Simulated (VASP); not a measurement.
GaP (space group P6_3mc): the band gap from VASP (plane waves, PAW) at several levels of theory. Gaps are without spin-orbit coupling. Each level names its cell: its own relaxed one, PBE's, or the starting one. A gap is the smallest over the k-mesh and a band path; hybrids may have named points in place of the path, and GW has the mesh alone.  mBJ is a potential without an energy functional, so only the levels count.

```
level                  band gap (eV)
---------------------  -------------
LDA (own cell)                  1.29
PBEsol (own cell)               1.29
r2SCAN (own cell)               1.74
mBJ (TB09) (PBE cell)           2.21
HSE06 (PBE cell)                2.10
```

The cell of the LDA (own cell) run:

```cif
data_Ga2P2
_chemical_formula_sum 'Ga2 P2'
_space_group_name_H-M_alt 'P 1'
_space_group_IT_number 1
_cell_length_a 3.79921
_cell_length_b 3.79921
_cell_length_c 6.25956
_cell_angle_alpha 90.000
_cell_angle_beta 90.000
_cell_angle_gamma 120.000
loop_
_space_group_symop_operation_xyz
  'x, y, z'
loop_
_atom_site_label
_atom_site_type_symbol
_atom_site_fract_x
_atom_site_fract_y
_atom_site_fract_z
_atom_site_occupancy
Ga1 Ga 0.66667 0.33333 0.50004 1
Ga2 Ga 0.33333 0.66667 0.00004 1
P1 P 0.66667 0.33333 0.87396 1
P2 P 0.33333 0.66667 0.37396 1
```

Only levels that ran to the end are used. Left out are those held back, those with too coarse a band path, GW runs whose mesh misses a band edge, hybrids' fits of cells that aren't cubic and levels without matching references; a question may draw on a part of the rest.

The structure comes from a computed database's GaP entry (P6_3mc); how it stands against other phases isn't given here.
